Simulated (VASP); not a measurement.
These are revPBE GGA, VASP's PBE PAW potentials (set 64) (plane waves; VASP) values and carry that method's errors.

Input for VASP

### KPOINTS
```
Automatic mesh
0
Gamma
7 7 4
0 0 0
```

**INCAR**
```
LWAVE  =  .False.
ALGO  =  Normal
PREC  =  Accurate
ISIF  =  2
LREAL  =  .False.
SIGMA  =  0.01   # width (eV)
EDIFF  =  1E-6
GGA  =  RE
ISMEAR  =  0
SYSTEM  =  SiS2
NELM  =  100
ENCUT  =  300
LCHARG  =  .False.
LASPH  =  .True.   # aspherical one-centre terms
```

POSCAR:
```
SiS2
1
   -2.8867640000     4.9310740000     2.7860070000
    2.8867640000    -4.9310740000     2.7860070000
    5.7735280000     9.8621480000    -5.5720140000
Si S
4 8
Direct
  0.7500000000   0.7500000000   0.0000000000
  0.7500000000   0.7500000000   0.5000000000
  0.2500000000   0.2500000000   0.0000000000
  0.2500000000   0.2500000000   0.5000000000
  0.8847500000   0.7985600000   0.3416550000
  0.8847500000   0.7985600000   0.8416550000
  0.1152500000   0.2014400000   0.1583450000
  0.1152500000   0.2014400000   0.6583450000
  0.6152500000   0.2985600000   0.4569050000
  0.6152500000   0.2985600000   0.9569050000
  0.3847500000   0.7014400000   0.0430950000
  0.3847500000   0.7014400000   0.5430950000
```

POTCAR, in this order: Si S (PBE.64 set). Program: vasp_std.

Question: Estimate the energy per atom (σ→0), pressure, largest force.

Answer: 
```json
{
  "energy per atom (σ→0)": "-5.010 eV/atom",
  "pressure": "1.73 GPa",
  "largest_force": "0.137 eV/Å"
}
```

**OSZICAR**
```
...
DAV:   9    -0.601145895903E+02   -0.10345E-02   -0.12284E-02  9218   0.488E-01    0.728E-01
DAV:  10    -0.601146901823E+02   -0.10059E-03   -0.78169E-03  9790   0.347E-01    0.250E-01
DAV:  11    -0.601151657094E+02   -0.47553E-03   -0.11084E-03  9096   0.159E-01    0.218E-01
DAV:  12    -0.601151535999E+02    0.12109E-04   -0.54593E-05  9500   0.297E-02    0.965E-02
DAV:  13    -0.601152274349E+02   -0.73835E-04   -0.12759E-04  9101   0.516E-02    0.561E-02
DAV:  14    -0.601152287697E+02   -0.13347E-05   -0.49071E-06  8900   0.912E-03    0.199E-02
DAV:  15    -0.601152292146E+02   -0.44492E-06   -0.30806E-06  8308   0.790E-03
   1 F= -.60115229E+02 E0= -.60115229E+02  d E =-.944257E-21
```

The structure comes from a computed database's SiS2 entry; how it stands against other phases isn't given here. The cell was not relaxed at this level, and the pressure includes the Pulay stress of the 300 eV cutoff. The run is one of a series of settings (here a 1×1×2 supercell of the base run's cell, with the k-mesh along the doubled axis cut from 7 to 4), some of them coarse on purpose.
